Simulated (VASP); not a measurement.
Set up this calculation in VASP 6.6.1, as the native input.

- Task: single point
- Functional: RPBE
- Potentials or basis: VASP PAW PBE potentials, release 64 (Mo_sv, F)
- Cutoff: 400 eV
- k mesh: 1 × 1 × 1
- Occupations: gaussian, width 0.01 eV
- Spin: no spin polarisation
- Further INCAR settings: ALGO = Fast; EDIFF = 1e-06; NBANDS = 37; ISYM = 0

The structure of MoF6 lies in POSCAR:

```
MoF6                                    
1.0
   12.9937171634      0.0000000000      0.0000000000
    0.0000000000     13.4937171634      0.0000000000
    0.0000000000      0.0000000000     13.9937171634
  Mo              F             
     1     6
Selective dynamics
Direct
     0.4999987500999978    0.5037054403000027    0.5000008179999966   F   F   F
     0.4265398556077928    0.5722474681192135    0.4080135574324218   T   T   T
     0.5679356116789874    0.4341954575550220    0.4050702526965659   T   T   T
     0.6013241263707250    0.5999996248577371    0.4969565456965868   T   T   T
     0.5734590781890877    0.4351634473165440    0.5919874070271166   T   T   T
     0.4320634779058933    0.5732157497659871    0.5949304041808625   T   T   T
     0.3986761104973517    0.4074112918396293    0.5030431116392307   T   T   T
```

The input as run:

INCAR

```
  PREC = Accurate
  ENCUT = 400
  EDIFF = 1E-6
  ISMEAR = 0
  SIGMA = 0.01
  LREAL = False
  LASPH = True
  NELM = 80
  ALGO = Fast
  ISIF = 2
  LWAVE = False
  LCHARG = False
  GGA = RP
  NBANDS = 37
  ISYM = 0
```

KPOINTS

```
Automatic mesh
0
Gamma
  1 1 1
```

Potentials or basis: VASP PAW PBE potentials, release 64 (Mo_sv, F).

Run with:

```bash
$ cat potpaw_PBE.64/Mo_sv/POTCAR potpaw_PBE.64/F/POTCAR > POTCAR
$ mpirun -np 1 vasp_gam > vasp.out
```

It gave:

* Largest force: 0.298 eV/Å
* Gap between the frontier levels: 4.26 eV

Caveat: the PAW data sets were made with another functional, which shifts forces and pressure a little.

It took 2.3 min on 1 thread of Intel(R) Xeon(R) Platinum 8488C (Sapphire Rapids), on a shared host, peak memory 1.3 GiB.
